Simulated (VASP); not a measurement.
# A VASP study of Ni2SeS (revPBE + D4): structure first, properties next

What structure does Ni2SeS take at this level, and what are its properties? The steps: rough relaxation of the start cell, relaxing cell and atoms (revPBE + D4), density, ELF and potential (revPBE + D4), band structure (revPBE + D4), density of states (revPBE + D4), zone-centre phonons (revPBE + D4), band structure (r2SCAN), core levels (revPBE + D4), bands along the symmetry lines (revPBE + D4 + SOC) and a single point (revPBE + D4), changed input. The cell is invented: it takes the structure of COD entry 9008672, MgS (space group 225 there), with some of its atoms replaced by other elements, volume scaled by an estimate. It may not be a known or stable phase.

Program: VASP 6.6.1. Level of theory: revPBE with D4, spin-polarised from a ferromagnetic start; plane waves and PAW (Se, Ni, S), in the first sound run; inputs show where later runs differ. Results are calculated unless marked as measured.

## 1. Set-up

Before any relaxation, the start is as follows. Symmetry: P4/mmm, No. 123, tetragonal system. Conventional cell: a = 3.365 Å, b = 3.365 Å, c = 4.759 Å, α = 90.00°, β = 90.00°, γ = 90.00°. Nearest to Se lie 6 Ni at 2.38 Å. Nearest to Ni lie 2 Se at 2.38 Å and 4 S at 2.38 Å. Nearest to Ni lie 2 S at 2.38 Å and 4 Se at 2.38 Å. Nearest to S lie 6 Ni at 2.38 Å. It derives from MgS. it takes the structure of COD entry 9008672, MgS (space group 225 there), with some of its atoms replaced by other elements, volume scaled by an estimate. Farther neighbours and most contacts between anions are not listed.

Coordinates:

```xyz
4
Lattice="3.3651 0.0000 0.0000 0.0000 3.3651 0.0000 0.0000 0.0000 4.7590" Properties=species:S:1:pos:R:3 pbc="T T T"
Se    1.6826    1.6826    0.0000
Ni    1.6826    1.6826    2.3795
Ni    0.0000    0.0000    0.0000
S     0.0000    0.0000    2.3795
```

## 2. Rough relaxation of the start cell

The start is only an estimate, so a cheap relaxation brings it near a minimum before any careful run. revPBE by itself binds more weakly than PBE and expands cells; dispersion terms fitted to it are the larger for that. A dispersion term adds the long-range attraction that semilocal functionals lack. D4 lets the coefficients depend on atomic charges too.

The input, INCAR:

```
SYSTEM = Ni2SeS
PREC = Normal
ENCUT = 400
EDIFF = 1E-05
NELM = 60
ISMEAR = 0
SIGMA = 0.05
LREAL = .FALSE.
ALGO = Fast
GGA = RE
IVDW = 13
NBANDS = 26
ISPIN = 2
MAGMOM = 0 1 1 0
LASPH = .TRUE.
LMAXMIX = 4
LORBIT = 11
LWAVE = .FALSE.
LCHARG = .FALSE.
KPAR = 2
IBRION = 2
NSW = 40
ISIF = 3
EDIFFG = -0.04
```

The input, POSCAR:

```
Ni2SeS
1.0
    3.3651060000      0.0000000000      0.0000000000
    0.0000000000      3.3651060000      0.0000000000
    0.0000000000      0.0000000000      4.7589780000
Se Ni S
1 2 1
Direct
    0.5000000000      0.5000000000      0.0000000000
    0.5000000000      0.5000000000      0.5000000000
    0.0000000000      0.0000000000      0.0000000000
    0.0000000000      0.0000000000      0.5000000000
```

The input, KPOINTS:

```
Automatic mesh
0
Gamma
5 5 4
0 0 0
```

PAW data sets: Se, Ni and S (PBE family, release 64).

Run with:

```console
$ mpirun -np 2 vasp_std
```

The log of the run:

```text
[banner, memory and clock lines left out]
running    2 mpi-ranks, on    1 nodes
 distrk:  each k-point on    1 cores,    2 groups
 distr:  one band on    1 cores,    1 groups

 POSCAR found type information on POSCAR SeNiS
 POSCAR found :  3 types and       4 ions
|                                                                             |
|               ----> ADVICE to this user running VASP <----                  |
|                                                                             |
|     You enforced a specific xc type in the INCAR file but a different       |
|     [... a line on the potential file left out ...]
|     I HOPE YOU KNOW WHAT YOU ARE DOING!                                     |
|                                                                             |

 LDA part: xc-table for (Slater+PW92), standard interpolation
 POSCAR, INCAR and KPOINTS ok, starting setup
 FFT: planning ... GRIDC
 FFT: planning ... GRID_SOFT
 FFT: planning ... GRID
 WAVECAR not read
 entering main loop
       N       E                     dE             d eps       ncg     rms          rms(c)
DAV:   1     0.194617399685E+03    0.19462E+03   -0.11702E+04  1880   0.116E+03
DAV:   2    -0.343349657136E+01   -0.19805E+03   -0.18425E+03  1912   0.272E+02
DAV:   3    -0.187312142169E+02   -0.15298E+02   -0.14690E+02  2222   0.849E+01
DAV:   4    -0.190958719919E+02   -0.36466E+00   -0.36347E+00  2196   0.130E+01
DAV:   5    -0.191061599273E+02   -0.10288E-01   -0.10283E-01  2448   0.225E+00    0.174E+01
RMM:   6    -0.206422675047E+02   -0.15361E+01   -0.20367E+01  1872   0.423E+01    0.216E+01
RMM:   7    -0.174041638645E+02    0.32381E+01   -0.65394E+00  1872   0.247E+01    0.651E+00
RMM:   8    -0.182207900188E+02   -0.81663E+00   -0.73778E-01  1872   0.743E+00    0.116E+01
RMM:   9    -0.174016129657E+02    0.81918E+00   -0.60475E-01  1872   0.742E+00    0.211E+00
RMM:  10    -0.174011958005E+02    0.41717E-03   -0.24092E-02  1880   0.134E+00    0.526E-01
RMM:  11    -0.174015754053E+02   -0.37960E-03   -0.54217E-03  1890   0.473E-01    0.250E-01
RMM:  12    -0.174016904550E+02   -0.11505E-03   -0.10865E-03  1946   0.281E-01    0.113E-01
RMM:  13    -0.174018303823E+02   -0.13993E-03   -0.36964E-04  1930   0.116E-01    0.939E-02
RMM:  14    -0.174018862123E+02   -0.55830E-04   -0.88813E-05  1740   0.591E-02    0.800E-02
RMM:  15    -0.174019950475E+02   -0.10884E-03   -0.53290E-05  1613   0.570E-02    0.101E-01
RMM:  16    -0.174020030132E+02   -0.79657E-05   -0.12374E-05  1286   0.244E-02
   1 F= -.21032376E+02 E0= -.21029380E+02  d E =-.210324E+02  mag=     0.3031
 curvature:   0.00 expect dE= 0.000E+00 dE for cont linesearch  0.000E+00
 trial: gam= 0.00000 g(F)=  0.000E+00 g(S)=  0.547E-01 ort = 0.000E+00 (trialstep = 0.100E+01)
 search vector abs. value=  0.547E-01
 bond charge predicted
       N       E                     dE             d eps       ncg     rms          rms(c)
DAV:   1    -0.181782450813E+02   -0.77625E+00   -0.75743E+00  2136   0.353E+01    0.705E+00
RMM:   2    -0.184749236638E+02   -0.29668E+00   -0.46814E+00  1872   0.196E+01    0.854E+00
RMM:   3    -0.180101700032E+02    0.46475E+00   -0.18208E+00  1872   0.127E+01    0.775E+00
RMM:   4    -0.175722882660E+02    0.43788E+00   -0.29378E-01  1873   0.501E+00    0.171E+00
RMM:   5    -0.175380392667E+02    0.34249E-01   -0.59486E-02  1873   0.191E+00    0.519E-01
RMM:   6    -0.175373577689E+02    0.68150E-03   -0.13082E-02  1885   0.759E-01    0.320E-01
RMM:   7    -0.175370650274E+02    0.29274E-03   -0.25554E-03  1955   0.406E-01    0.177E-01
RMM:   8    -0.175371967002E+02   -0.13167E-03   -0.79509E-04  1885   0.217E-01    0.779E-02
RMM:   9    -0.175372264310E+02   -0.29731E-04   -0.25267E-04  1945   0.950E-02    0.632E-02
RMM:  10    -0.175372630097E+02   -0.36579E-04   -0.59404E-05  1674   0.544E-02    0.455E-02
RMM:  11    -0.175372995200E+02   -0.36510E-04   -0.56021E-05  1662   0.581E-02    0.295E-02
RMM:  12    -0.175373148836E+02   -0.15364E-04   -0.18899E-05  1330   0.264E-02    0.180E-02
RMM:  13    -0.175373196571E+02   -0.47736E-05   -0.78594E-06  1209   0.167E-02
   2 F= -.21041384E+02 E0= -.21039129E+02  d E =-.900795E-02  mag=     0.2231
[...]
3 F= -.21047639E+02 E0= -.21045170E+02  d E =-.152633E-01  mag=     0.1752
[...]
4 F= -.21047598E+02 E0= -.21045165E+02  d E =-.152218E-01  mag=     0.1673
[...]
5 F= -.21049194E+02 E0= -.21046841E+02  d E =-.159600E-02  mag=     0.2582
 trial-energy change:   -0.001596  1 .order   -0.001473   -0.002208   -0.000738
 step:   1.2073(harm=  1.3909)  dis= 0.00000  next Energy=   -21.049310 (dE=-0.171E-02)
 bond charge predicted
       N       E                     dE             d eps       ncg     rms          rms(c)
DAV:   1    -0.174875708598E+02    0.20450E-02   -0.18502E-02  2260   0.106E+00    0.199E-01
RMM:   2    -0.174874638269E+02    0.10703E-03   -0.28875E-03  1872   0.523E-01    0.227E-01
RMM:   3    -0.174873613454E+02    0.10248E-03   -0.11897E-03  1874   0.318E-01    0.275E-01
RMM:   4    -0.174869832974E+02    0.37805E-03   -0.42571E-04  1868   0.187E-01    0.107E-01
RMM:   5    -0.174868654441E+02    0.11785E-03   -0.16665E-04  1872   0.111E-01    0.194E-02
RMM:   6    -0.174868685629E+02   -0.31188E-05   -0.25687E-05  1380   0.338E-02
   6 F= -.21049300E+02 E0= -.21047023E+02  d E =-.170163E-02  mag=     0.2669
 curvature:  -0.61 expect dE=-0.212E-03 dE for cont linesearch -0.207E-04
 trial: gam=-0.04115 g(F)=  0.163E-64 g(S)=  0.347E-03 ort = 0.290E-03 (trialstep = 0.982E+00)
 search vector abs. value=  0.328E-03
 reached required accuracy - stopping structural energy minimisation
```

Elapsed: 35 s, on 2 MPI ranks of Intel Xeon Platinum 8488C (Sapphire Rapids), shared host; peak memory 0.28 GiB.

The logs omit lines about the potential files and the build; timing stands in the text.

From OUTCAR (step 2):

```text
ion  position               nearest neighbor table
   1  0.500  0.500  0.000-   2 2.38   2 2.38   3 2.38   3 2.38   3 2.38   3 2.38
   2  0.500  0.500  0.500-   1 2.38   1 2.38   4 2.38   4 2.38   4 2.38   4 2.38
   3  0.000  0.000  0.000-   4 2.38   4 2.38   1 2.38   1 2.38   1 2.38   1 2.38
   4  0.000  0.000  0.500-   3 2.38   3 2.38   2 2.38   2 2.38   2 2.38   2 2.38

  LATTYP: Found a simple tetragonal cell.
 ALAT       =     3.3651060000
 C/A-ratio  =     1.4142134007

 Subroutine GETGRP returns: Found 16 space group operations
 (whereof 16 operations were pure point group operations)

The static configuration has the point symmetry D_4h.

 Found     18 irreducible k-points:

   k-points           NKPTS =     18   k-points in BZ     NKDIM =     18   number of bands    NBANDS=     26

   dimension x,y,z NGX =    16 NGY =   16 NGZ =   24
   dimension x,y,z NGXF=    32 NGYF=   32 NGZF=   48

   ENCUT  =  400.0 eV  29.40 Ry    5.42 a.u.   5.49  5.49  7.76*2*pi/ulx,y,z

   NELECT =      32.0000    total number of electrons

 k-points in reciprocal lattice and weights: Automatic mesh
   0.00000000  0.00000000  0.00000000       0.010
   0.20000000  0.00000000  0.00000000       0.040
   0.40000000  0.00000000  0.00000000       0.040
   0.20000000  0.20000000  0.00000000       0.040
   0.40000000  0.20000000  0.00000000       0.080
   0.40000000  0.40000000  0.00000000       0.040
   0.00000000  0.00000000  0.25000000       0.020
   0.20000000  0.00000000  0.25000000       0.080
   0.40000000  0.00000000  0.25000000       0.080
[...]
0.40000000  0.20000000  0.50000000       0.080
   0.40000000  0.40000000  0.50000000       0.040

 average (electrostatic) potential at core
       1 -50.7806       2 -82.9418       3 -83.0405       4 -83.9454

 E-fermi :   8.4955

 spin component 1
 k-point     1 :       0.0000    0.0000    0.0000
  band No.  band energies     occupation
    ...
     14       7.1723      1.00000
     15       7.5876      1.00000
     16       7.6605      1.00000
     17       7.7824      1.00000
     18       7.7824      1.00000
     19      10.2077      0.00000
     20      13.4426      0.00000
     21      14.8425      0.00000
     22      18.5658      0.00000
     23      18.5658      0.00000
    ...

 k-point     2 :       0.2000    0.0000    0.0000
  band No.  band energies     occupation
    ...
     13       7.2580      1.00000
     14       7.5158      1.00000
     15       7.5277      1.00000
     16       7.7162      1.00000
     17       7.8210      1.00000
     18       9.0807      0.00000
     19      11.6968      0.00000
     20      14.9129      0.00000
     21      15.8549      0.00000
     22      17.1552      0.00000
    ...

 k-point     3 :       0.4000    0.0000    0.0000
  band No.  band energies     occupation
    ...
     12       7.0085      1.00000
     13       7.4260      1.00000
     14       7.4907      1.00000
     15       7.5316      1.00000
     16       7.7953      1.00000
     17       9.4269      0.00000
     18      10.4347      0.00000
     19      13.1826      0.00000
     20      14.8379      0.00000
     21      16.4079      0.00000
    ...

 k-point     4 :       0.2000    0.2000    0.0000
  band No.  band energies     occupation
    ...
     14       7.3275      1.00000
     15       7.4681      1.00000
     16       7.7947      1.00000
     17       7.8957      1.00000
     18       8.3598      0.99994
     19      13.6689      0.00000
     20      14.9635      0.00000
     21      16.3488      0.00000
     22      16.5945      0.00000
     23      17.3579      0.00000
    ...

 k-point     5 :       0.4000    0.2000    0.0000
  band No.  band energies     occupation
    ...
     13       7.3375      1.00000
     14       7.3473      1.00000
     15       7.5561      1.00000
     16       7.6128      1.00000
     17       8.1993      1.00000
     18       9.0007      0.00000
     19      12.9827      0.00000
     20      14.0558      0.00000
     21      15.8992      0.00000
     22      16.4349      0.00000
    ...

 k-point     6 :       0.4000    0.4000    0.0000
  band No.  band energies     occupation
    ...
     14       7.1892      1.00000
     15       7.3114      1.00000
     16       7.4040      1.00000
     17       7.5925      1.00000
     18       8.0090      1.00000
     19      10.7023      0.00000
     20      11.4703      0.00000
     21      15.0987      0.00000
     22      15.3993      0.00000
     23      20.9065      0.00000
    ...

  DFT-D4 for vdW energy calculation

  Edisp (eV):   -3.56243

  Total      -0.09836    -0.09836    -0.09720     0.00000     0.00000    -0.00000
  in kB      -2.86532    -2.86532    -2.83156     0.00000     0.00000    -0.00000
  external pressure =       -2.85 kB  Pullay stress =        0.00 kB

  energy-cutoff  :      400.00
  volume of cell :       55.00
      direct lattice vectors                 reciprocal lattice vectors
     3.408024581 -0.000000000  0.000000000     0.293425114  0.000000000 -0.000000000
    -0.000000000  3.408024581  0.000000000    -0.000000000  0.293425114  0.000000000
     0.000000000 -0.000000000  4.735517411    -0.000000000 -0.000000000  0.211170166

 POSITION                                       TOTAL-FORCE (eV/Angst)
 -----------------------------------------------------------------------------------
      1.70401      1.70401      0.00000        -0.000000      0.000000      0.000000
      1.70401      1.70401      2.36776         0.000000     -0.000000      0.000000
     -0.00000      0.00000      0.00000        -0.000000      0.000000      0.000000
      0.00000     -0.00000      2.36776        -0.000000      0.000000      0.000000
 -----------------------------------------------------------------------------------
    total drift:                                0.000000      0.000000      0.000000

  FREE ENERGIE OF THE ION-ELECTRON SYSTEM (eV)
  ---------------------------------------------------
  free  energy   TOTEN  =       -21.0492995316 eV

  energy  without entropy=      -21.0447459572  energy(sigma->0) =      -21.04702274

 reached required accuracy - stopping structural energy minimisation

 total charge
# of ion       s       p       d       tot
------------------------------------------
    1        1.461   2.352   0.102   3.915
    2        0.413   0.415   8.415   9.243
    3        0.428   0.433   8.444   9.306
    4        1.349   2.307   0.000   3.656
--------------------------------------------------
tot          3.652   5.507  16.961  26.120

 magnetization (x)
# of ion       s       p       d       tot
------------------------------------------
    1        0.001  -0.004  -0.001  -0.003
    2        0.002   0.008   0.164   0.175
    3       -0.000   0.000   0.033   0.033
    4        0.006   0.032   0.000   0.039
--------------------------------------------------
tot          0.009   0.037   0.197   0.244

[... 6 further parts left out ...]
```

The magnetic state follows from one typed start and may not be the lowest. The k-mesh is coarse for a metal. This relaxation is a rough one on cheap settings, only to bring the start near its minimum. The PAW data sets were made with PBE, which is usual practice but a small mismatch for other functionals. The run keeps the 16 symmetry operations of its start, so it cannot find a distortion of lower symmetry.

Step by step:

| step | energy less that of the first step (eV) | largest force (eV/Å) | pressure (GPa) | volume (Å³) |
| --- | --- | --- | --- | --- |
| 1 | 0.0000 | 0.0000 | 3.16 | 53.89 |
| 2 | -0.0090 | 0.0000 | -2.40 | 55.98 |
| 3 | -0.0153 | 0.0000 | -0.18 | 55.12 |
| 4 | -0.0152 | 0.0000 | -0.37 | 55.20 |
| 5 | -0.0168 | 0.0000 | -0.30 | 55.05 |
| 6 | -0.0169 | 0.0000 | -0.29 | 55.00 |

| conventional cell, symmetrised | before | after | change |
| --- | --- | --- | --- |
| a (Å) | 3.365 | 3.408 | +1.3 % |
| b (Å) | 3.365 | 3.408 | +1.3 % |
| c (Å) | 4.759 | 4.736 | -0.5 % |
| volume (Å³/atom) | 13.47 | 13.75 | +2.1 % |

Final coordinates:

```xyz
4
Lattice="3.4080 0.0000 0.0000 0.0000 3.4080 0.0000 0.0000 0.0000 4.7355" Properties=species:S:1:pos:R:3 pbc="T T T"
Se    1.7040    1.7040    0.0000
Ni    1.7040    1.7040    2.3678
Ni    0.0000    0.0000    0.0000
S     0.0000    0.0000    2.3678
```

Numbers from this step:

```yaml
electrons: 32
bands: 26
irreducible_k_points: 18
symmetry_operations: 16
free_energy_toten: -21.05 eV
energy_at_zero_smearing: -21.05 eV
fermi_energy: 8.495 eV
pressure: -0.2854 GPa
moment_of_the_cell_from_the_last_line_of_the_log: 0.2669 μB
metallic: yes
scf_cycles_over_all_ionic_steps: 59
```

Spin moment in the PAW sphere by atom:

| atom | spin moment in the PAW sphere (μB) |
| --- | --- |
| Se1 | -0.003 |
| Ni2 | 0.175 |
| Ni3 | 0.033 |
| S4 | 0.039 |

It ends with forces that vanish by symmetry and a pressure of -0.29 GPa.

(Part 1 of 7 ends here.)

[Lines on the potential files, build, host, timing and source positions are cut from VASP's logs without a mark.]

[Logs are printed without paths, hosts, clocks, repeated set-up lines and the standing remarks that a program may print on its own settings, such as how far it seeks lower states.]

[Hosts, paths, dates, database ids (printed as entryN), source tags and the programs' standing remarks are cut or masked in the printed files.]

[A measured line is paired with the nearest computed mode of its activity, which favours agreement.]

[In band tables of VASP the shares of atoms and orbitals are scaled to a sum of 1 inside the atoms' spheres.]
